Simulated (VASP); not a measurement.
# TiCl2 (Fm-3m) in VASP: further runs

Runs on TiCl2. Level: r2SCAN. Tasks: single point.

Everything below comes from runs of VASP 6.6.1. Logs are shortened: lines on timing, memory, paths and dates and some standing lists are left out, and cuts for length are marked.

## (1) The cell of the first run

Symmetry: Fm-3m, No. 225, cubic system. Conventional cell: a = 6.184 Å, b = 6.184 Å, c = 6.184 Å, α = 90.00°, β = 90.00°, γ = 90.00°. Ti (site symmetry m-3m) has 8 Cl at 2.68 Å within 3.5 Å. Cl (site symmetry -43m) has 4 Ti at 2.68 Å and 6 Cl at 3.09 Å within 3.5 Å.

## (2) Single point, r2SCAN, collinear spin

The input, POSCAR:

```
TiCl2
1.0
    0.0000000000      3.0922039886      3.0922039886
    3.0922039886      0.0000000000      3.0922039886
    3.0922039886      3.0922039886      0.0000000000
Ti Cl
1 2
Direct
    0.0000000000      0.0000000000      0.0000000000
    0.2500000000      0.2500000000      0.2500000000
    0.7500000000      0.7500000000      0.7500000000
```

The input, INCAR.step1:

```
ALGO = Normal
EDIFF = 1E-4
ENCUT = 520
GGA = PE
ISMEAR = 0
ISPIN = 2
LASPH = T
LCHARG = F
LMAXMIX = 4
LREAL = F
LWAVE = T
MAGMOM = 1 0 0
NBANDS = 24
NELM = 150
PREC = Accurate
SIGMA = 0.02
```

The input, INCAR.step2:

```
ALGO = Normal
EDIFF = 1E-7
ENCUT = 520
ISIF = 2
ISMEAR = 0
ISPIN = 2
ISTART = 1
LASPH = T
LCHARG = T
LELF = T
LMAXMIX = 4
LMIXTAU = T
LORBIT = 11
LREAL = F
LVHAR = T
LWAVE = F
MAGMOM = 1 0 0
METAGGA = R2SCAN
NBANDS = 24
NELM = 150
PREC = Accurate
SIGMA = 0.02
```

The input, KPOINTS:

```
k-points
0
Gamma
  8 8 8
```

Potentials or basis: VASP PAW PBE potentials, release 64 (Ti_sv, Cl).

Started as:

```
> cat potpaw_PBE.64/Ti_sv/POTCAR potpaw_PBE.64/Cl/POTCAR > POTCAR
> cp INCAR.step1 INCAR
> mpirun -np 1 vasp_std > vasp.out
> cp INCAR.step2 INCAR
> mpirun -np 1 vasp_std > vasp.out
```

OUTCAR:

```text
EDIFF = 1E-7
   ENCUT = 520
   ISIF = 2
   ISMEAR = 0
   ISPIN = 2
   ISTART = 1
   LASPH = T
   LORBIT = 11
   LREAL = F
   METAGGA = R2SCAN
   NELM = 150
   PREC = Accurate

 ion  position               nearest neighbor table
   1  0.000  0.000  0.000-   3 2.68   3 2.68   3 2.68   2 2.68   3 2.68   2 2.68   2 2.68   2 2.68

   2  0.250  0.250  0.250-   1 2.68   1 2.68   1 2.68   1 2.68
   3  0.750  0.750  0.750-   1 2.68   1 2.68   1 2.68   1 2.68

  LATTYP: Found a face centered cubic cell.
 ALAT       =     6.1844079772

  Lattice vectors:

 A1 = (   0.0000000000,   3.0922039886,   3.0922039886)
 A2 = (   3.0922039886,   0.0000000000,   3.0922039886)
 A3 = (   3.0922039886,   3.0922039886,   0.0000000000)

Analysis of symmetry for initial positions (statically):
=====================================================================
 Subroutine PRICEL returns:
 Original cell was already a primitive cell.

 Routine SETGRP: Setting up the symmetry group for a
 face centered cubic supercell.

 Subroutine GETGRP returns: Found 48 space group operations
 (whereof 48 operations were pure point group operations)
 out of a pool of 48 trial point group operations.

The static configuration has the point symmetry O_h .

Analysis of symmetry for dynamics (positions and initial velocities):
=====================================================================
 Subroutine PRICEL returns:
 Original cell was already a primitive cell.

 Routine SETGRP: Setting up the symmetry group for a
 face centered cubic supercell.

 Subroutine GETGRP returns: Found 48 space group operations
 (whereof 48 operations were pure point group operations)
 out of a pool of 48 trial point group operations.

The dynamic configuration has the point symmetry O_h .

Analysis of structural, dynamic, and magnetic symmetry:
=====================================================================
 Subroutine PRICEL returns:
 Original cell was already a primitive cell.

 Routine SETGRP: Setting up the symmetry group for a
 face centered cubic supercell.

 Subroutine GETGRP returns: Found 48 space group operations
 (whereof 48 operations were pure point group operations)
 out of a pool of 48 trial point group operations.

The overall configuration has the point symmetry O_h .

 Subroutine INISYM returns: Found 48 space group operations
 (whereof 48 operations are pure point group operations),
 and found     1 'primitive' translations

----------------------------------------------------------------------------------------

                                     Primitive cell

  volume of cell :      59.1336

  direct lattice vectors                    reciprocal lattice vectors
     0.000000000  3.092203989  3.092203989    -0.161696965  0.161696965  0.161696965
     3.092203989  0.000000000  3.092203989     0.161696965 -0.161696965  0.161696965
     3.092203989  3.092203989  0.000000000     0.161696965  0.161696965 -0.161696965

  length of vectors
     4.373036818  4.373036818  4.373036818     0.280067359  0.280067359  0.280067359

  position of ions in fractional coordinates (direct lattice)
     0.000000000  0.000000000  0.000000000
     0.250000000  0.250000000  0.250000000
     0.750000000  0.750000000  0.750000000

  ion indices of the primitive-cell ions
   primitive index   ion index
                 1           1
                 2           2
                 3           3

----------------------------------------------------------------------------------------

 KPOINTS: k-points

Automatic generation of k-mesh.
 Grid dimensions read from file:
 generate k-points for:    8    8    8

 Generating k-lattice:

  Cartesian coordinates                     Fractional coordinates (reciprocal lattice)
    -0.020212121  0.020212121  0.020212121     0.125000000  0.000000000  0.000000000
     0.020212121 -0.020212121  0.020212121     0.000000000  0.125000000  0.000000000
     0.020212121  0.020212121 -0.020212121     0.000000000  0.000000000  0.125000000

  Length of vectors
     0.035008420  0.035008420  0.035008420

  Shift w.r.t. Gamma in fractional coordinates (k-lattice)
     0.000000000  0.000000000  0.000000000

 Subroutine IBZKPT returns following result:
 ===========================================

 Found     29 irreducible k-points:

 Following reciprocal coordinates:
            Coordinates               Weight
  0.000000  0.000000  0.000000      1.000000
  0.125000  0.000000  0.000000      8.000000
  0.250000  0.000000  0.000000      8.000000
  0.375000  0.000000  0.000000      8.000000
  0.500000  0.000000  0.000000      4.000000
  0.125000  0.125000  0.000000      6.000000
[... 16 lines left out ...]
  0.500000  0.250000  0.125000     48.000000
 -0.375000  0.250000  0.125000     24.000000
 [... further k-points ...]
   k-points           NKPTS =     29   k-points in BZ     NKDIM =     29   number of bands    NBANDS=     24
   number of dos      NEDOS =    301   number of ions     NIONS =      3
   total plane-waves  NPLWV =  46656
   dimension x,y,z NGX =    36 NGY =   36 NGZ =   36
   dimension x,y,z NGXF=    72 NGYF=   72 NGZF=   72
   ions per type =               1   2
   NGX,Y,Z   is equivalent  to a cutoff of  13.69, 13.69, 13.69 a.u.
   NGXF,Y,Z  is equivalent  to a cutoff of  27.37, 27.37, 27.37 a.u.
 SYSTEM =  unknown system
   PREC   = accura    normal or accurate (medium, high low for compatibility)
   ISTART =      1    job   : 0-new  1-cont  2-samecut
   ICHARG =      0    charge: 1-file 2-atom 10-const
   ISPIN  =      2    spin polarized calculation?
   LNONCOLLINEAR =      F non collinear calculations
   LSORBIT =      F    spin-orbit coupling
   LASPH  =      T    aspherical Exc in radial PAW
   ENCUT  =  520.0 eV  38.22 Ry    6.18 a.u.   8.13  8.13  8.13*2*pi/ulx,y,z
   NELM   =    150;   NELMIN=  2; NELMDL=  0     # of ELM steps
   EDIFF  = 0.1E-06   stopping-criterion for ELM
   LREAL  =      F    real-space projection
   EDIFFG = 0.1E-05   stopping-criterion for IOM
   NSW    =      0    number of steps for IOM
   IBRION =     -1    ionic relax: 0-MD 1-quasi-New 2-CG
   NFREE  =      0    steps in history (QN), initial steepest desc. (CG)
   ISIF   =      2    stress and relaxation
   ISYM   =      2    0-nonsym 1-usesym 2-fastsym
   POTIM  = 0.5000    time-step for ionic-motion
   TEBEG  =    0.0;   TEEND  =   0.0 temperature during run
   PSTRESS=    0.0 pullay stress
   NELECT =      26.0000    total number of electrons
   NUPDOWN=      -1.0000    fix difference up-down
   EMIN   =  10.00;   EMAX   =-10.00  energy-range for DOS
   EFERMI =   0.00;   METHOD = LEGACY
   ISMEAR =     0;   SIGMA  =   0.02  broadening in eV -4-tet -1-fermi 0-gaus
   EFERMI_NEDOS =   21; number of points for ismear=-14 and -15
   IALGO  =     38    algorithm
   IMIX   =      4    mixing-type and parameters
     AMIX     =   0.40;   BMIX     =  1.00
     AMIX_MAG =   1.60;   BMIX_MAG =  1.00
  volume/ion in A,a.u.               =      19.71       133.02
  Fermi-wavevector in a.u.,A,eV,Ry     =   1.244862  2.352448 21.084689  1.549681
  Thomas-Fermi vector in A             =   2.379110
   LORBIT       =     11    0 simple, 1 ext, 2 COOP (PROOUT), +10 PAW based schemes
   METAGGA = R2SCAN    functional components
   LHFCALC =     F    Hartree Fock is set to
   AEXX    =    0.0000 exact exchange contribution
   IVDW    =     0    specifies the selected vdW correction
   LEPSILON=     F    determine dielectric tensor
   LRPA    =     F    only Hartree local field effects (RPA)
 spin polarized calculation
 Gauss-broadening in eV      SIGMA  =   0.02
  energy-cutoff  :      520.00
  volume of cell :       59.13
 maximum number of plane-waves:      1639
 NGX is ok and might be reduce to    36
   NGX = 17   NGY = 17   NGZ = 17

 number of electron      26.0000003 magnetization       2.0000001

 Free energy of the ion-electron system (eV)
  ---------------------------------------------------
  ext. energy  EPLUGINS =         0.00000000
  ---------------------------------------------------
  free energy    TOTEN  =       -29.85897527 eV

  energy without entropy =      -29.85897527  energy(sigma->0) =      -29.85897527

 E-fermi :   5.9914     XC(G=0): -10.4002

 val. band max:        5.8621985077   @ k =  -0.2500   0.2500   0.0000
 cond. band min:       7.7357789429   @ k =   0.5000   0.0000   0.0000
 fundamental gap:      1.8735804352
 Fermi energy:         5.9914066803

 spin component 1

 k-point     1 :       0.0000    0.0000    0.0000
  band No.  band energies     occupation
      1     -53.6793      1.00000
      2     -29.0102      1.00000
      3     -29.0102      1.00000
      4     -29.0100      1.00000
      5     -12.4030      1.00000
      6     -10.2003      1.00000
[... 16 lines left out ...]
     23      14.6265      0.00000
     24      16.9604      0.00000
[... 598 lines left out ...]
      2     -29.0229      1.00000
      3     -29.0161      1.00000
      4     -29.0130      1.00000
      5     -11.3147      1.00000
      6     -11.2520      1.00000
[... 16 lines left out ...]
     23      16.8381      0.00000
     24      17.0072      0.00000

 [... further k-points ...]

 spin component 2

 k-point     1 :       0.0000    0.0000    0.0000
  band No.  band energies     occupation
      1     -51.8379      1.00000
      2     -27.1014      1.00000
      3     -27.1014      1.00000
      4     -27.1010      1.00000
      5     -12.3927      1.00000
      6     -10.2261      1.00000
[... 16 lines left out ...]
     23      15.5438      0.00000
     24      17.8544      0.00000
[... 598 lines left out ...]
      2     -27.1174      1.00000
      3     -27.1086      1.00000
      4     -27.1048      1.00000
      5     -11.3265      1.00000
      6     -11.2662      1.00000
[... 16 lines left out ...]
     23      17.1893      0.00000
     24      17.3163      0.00000

 [... further k-points ...]

------------------------ aborting loop because EDIFF is reached ----------------------------------------

  FORCE on cell =-STRESS in cart. coord.  units (eV):
  Direction    XX          YY          ZZ          XY          YZ          ZX
  --------------------------------------------------------------------------------------
  -------------------------------------------------------------------------------------
  Total        0.9601973      0.9601973      0.9601973      0.0000000      0.0000000     -0.0000000
  in kB       26.0157679     26.0157679     26.0157679      0.0000000      0.0000000     -0.0000000
  external PRESSURE =      26.0157679 kB  Pullay stress =       0.0000000 kB

 VOLUME and BASIS-vectors are now :
 -----------------------------------------------------------------------------
  energy-cutoff  :      520.00
  volume of cell :       59.13
      direct lattice vectors                 reciprocal lattice vectors
     0.000000000  3.092203989  3.092203989    -0.161696965  0.161696965  0.161696965
     3.092203989  0.000000000  3.092203989     0.161696965 -0.161696965  0.161696965
     3.092203989  3.092203989  0.000000000     0.161696965  0.161696965 -0.161696965

 POSITION                                       TOTAL-FORCE (eV/Angst)
 -----------------------------------------------------------------------------------
      0.00000      0.00000      0.00000        -0.000000     -0.000000      0.000000
      1.54610      1.54610      1.54610         0.000000      0.000000      0.000000
      4.63831      4.63831      4.63831        -0.000000     -0.000000     -0.000000
 -----------------------------------------------------------------------------------
    total drift:                               -0.000000      0.000000      0.000000

  FREE ENERGIE OF THE ION-ELECTRON SYSTEM (eV)
  ---------------------------------------------------
  free  energy   TOTEN  =       -29.8589752674 eV

  energy  without entropy=      -29.8589752674  energy(sigma->0) =      -29.85897527

 total charge

# of ion       s       p       d       tot
------------------------------------------
    1        2.086   6.029   1.964  10.079
    2        1.608   3.609   0.000   5.217
    3        1.608   3.609   0.000   5.217
--------------------------------------------------
tot          5.302  13.248   1.964  20.514

 magnetization (x)

# of ion       s       p       d       tot
------------------------------------------
    1        0.021   0.012   1.633   1.666
    2       -0.001  -0.026   0.000  -0.027
    3       -0.001  -0.026   0.000  -0.027
--------------------------------------------------
tot          0.019  -0.039   1.633   1.613
```

Wall time 2.7 min (1 thread of Intel Xeon 6975P-C (Granite Rapids), shared host); peak memory 0.29 GiB.

Results:

```yaml
Free_energy: -29.8590 eV
Pressure: 2.6 GPa
Band_gap_on_the_k_mesh: 1.87 eV (least direct gap 1.91 eV)
Net_moment: 2.00 μB per cell
Site_moments: Ti +1.67; Cl -0.03 μB
Valence_electrons_inside_the_program's_atomic_spheres: Ti 10.08; Cl 5.22
```

Caveat: the PAW data sets were made with another functional, which shifts forces and pressure a little. A k mesh can miss the band edges.

## (3) Single point, r2SCAN, collinear spin

This run uses another cell than the first one, of 20.53 Å³/atom.

The input, POSCAR:

```
TiCl2
1.0
    0.0000000000      3.1345682117      3.1345682117
    3.1345682117      0.0000000000      3.1345682117
    3.1345682117      3.1345682117      0.0000000000
Ti Cl
1 2
Direct
    0.0000000000      0.0000000000      0.0000000000
    0.2500000000      0.2500000000      0.2500000000
    0.7500000000      0.7500000000      0.7500000000
```

The input, INCAR.step1:

```
PREC = Accurate
ENCUT = 520
ISMEAR = 0
SIGMA = 0.02
LREAL = F
LASPH = T
NELM = 150
ISPIN = 2
MAGMOM = 1 0 0
LMAXMIX = 4
NBANDS = 24
GGA = PE
ALGO = Normal
EDIFF = 1E-4
LWAVE = T
LCHARG = F
```

The input, INCAR.step2:

```
PREC = Accurate
ENCUT = 520
EDIFF = 1E-7
ISMEAR = 0
SIGMA = 0.02
LREAL = F
LASPH = T
NELM = 150
ALGO = Normal
ISIF = 2
LWAVE = F
LCHARG = F
ISPIN = 2
MAGMOM = 1 0 0
LORBIT = 11
LMAXMIX = 4
METAGGA = R2SCAN
LMIXTAU = T
NBANDS = 24
ISTART = 1
```

The input, KPOINTS:

```
regular mesh
0
Gamma
  8 8 8
```

Potentials or basis: VASP PAW PBE potentials, release 64 (Ti_sv, Cl).

Started as:

```
> cat potpaw_PBE.64/Ti_sv/POTCAR potpaw_PBE.64/Cl/POTCAR > POTCAR
> cp INCAR.step1 INCAR
> mpirun -np 1 vasp_std > vasp.out
> cp INCAR.step2 INCAR
> mpirun -np 1 vasp_std > vasp.out
```

It took 2.3 min on 1 thread of Intel Xeon 6975P-C (Granite Rapids), shared host; peak memory 0.29 GiB.

Results (log left out):

```
Free energy                                           : -29.8797 eV
Pressure                                              : 0.0 GPa
Band gap on the k mesh                                : 1.86 eV (least direct gap 1.88 eV)
Net moment                                            : 2.00 μB per cell
Site moments                                          : Ti +1.68; Cl -0.03 μB
Valence electrons inside the program's atomic spheres : Ti 10.05; Cl 5.21
```

Levels at points of the mesh, in eV from the valence-band top:
Spin up:
```
           k point  band 12  band 13  band 14  band 15  band 16  band 17
(0.00, 0.00, 0.00)    -3.28    -0.45    -0.45     3.03     3.03     3.03
(0.50, 0.00, 0.00)    -4.69    -0.09    -0.09     1.86     2.63     2.63
(0.50, 0.50, 0.00)    -2.45    -0.39    -0.03     1.86     2.28     2.28
```
Spin down:
```
           k point  band 10  band 11  band 12  band 13  band 14  band 15
(0.00, 0.00, 0.00)    -3.28    -3.28    -3.28     2.60     2.60     3.93
(0.50, 0.00, 0.00)    -4.90    -4.66    -4.66     2.73     2.73     2.81
(0.50, 0.50, 0.00)    -3.23    -3.23    -2.47     2.12     2.79     3.14
```

Caveat: the PAW data sets were made with another functional, which shifts forces and pressure a little. A k mesh can miss the band edges.

## (4) Single point, r2SCAN, collinear spin

This run uses another cell than the first one, of 20.53 Å³/atom.

POSCAR is that of step 3.

The input, INCAR.step1:

```
PREC = Accurate
ENCUT = 520
ISMEAR = 0
SIGMA = 0.02
LREAL = False
LASPH = True
NELM = 150
ISPIN = 2
MAGMOM = 2.5 0 0
LMAXMIX = 4
NBANDS = 24
GGA = PE
ALGO = Normal
EDIFF = 1E-4
LWAVE = True
LCHARG = False
```

The input, INCAR.step2:

```
PREC = Accurate
ENCUT = 520
EDIFF = 1E-6
ISMEAR = 0
SIGMA = 0.02
LREAL = False
LASPH = True
NELM = 150
ALGO = Normal
ISIF = 2
LWAVE = False
LCHARG = False
ISPIN = 2
MAGMOM = 2.5 0 0
LORBIT = 11
LMAXMIX = 4
METAGGA = R2SCAN
LMIXTAU = True
NBANDS = 24
ISTART = 1
```

The input, KPOINTS:

```
Automatic mesh
0
Gamma
  8 8 8
```

Started as:

```
> cat potpaw_PBE.64/Ti_sv/POTCAR potpaw_PBE.64/Cl/POTCAR > POTCAR
> cp INCAR.step1 INCAR
> mpirun -np 1 vasp_std > vasp.out
> cp INCAR.step2 INCAR
> mpirun -np 1 vasp_std > vasp.out
```

Run time: 1.9 min. Hardware: 1 thread of Intel Xeon 6975P-C (Granite Rapids), shared host; peak memory 0.29 GiB.

It converged, with:

```
Free energy                                           : -29.8797 eV
Pressure                                              : 0.0 GPa
Band gap on the k mesh                                : 1.86 eV (least direct gap 1.88 eV)
Net moment                                            : 2.00 μB per cell
Site moments                                          : Ti +1.68; Cl -0.03 μB
Valence electrons inside the program's atomic spheres : Ti 10.05; Cl 5.21
```

Levels at points of the mesh, in eV from the valence-band top:
Spin up:
| k point | band 11 | band 12 | band 13 | band 14 | band 15 | band 16 | band 17 | band 18 |
| --- | --- | --- | --- | --- | --- | --- | --- | --- |
| (0.00, 0.00, 0.00) | -3.28 | -3.28 | -0.45 | -0.45 | 3.03 | 3.03 | 3.03 | 3.11 |
| (0.50, 0.00, 0.00) | -4.69 | -4.69 | -0.09 | -0.09 | 1.86 | 2.63 | 2.63 | 6.10 |
| (0.50, 0.50, 0.00) | -3.30 | -2.45 | -0.39 | -0.03 | 1.86 | 2.28 | 2.28 | 4.48 |
Spin down:
```
           k point  band 10  band 11  band 12  band 13  band 14  band 15
(0.00, 0.00, 0.00)    -3.28    -3.28    -3.28     2.60     2.60     3.93
(0.50, 0.00, 0.00)    -4.90    -4.66    -4.66     2.73     2.73     2.81
(0.50, 0.50, 0.00)    -3.23    -3.23    -2.47     2.12     2.79     3.14
```

Caveat: the PAW data sets were made with another functional, which shifts forces and pressure a little. A k mesh can miss the band edges.

(Continued in part 2 of 2.)
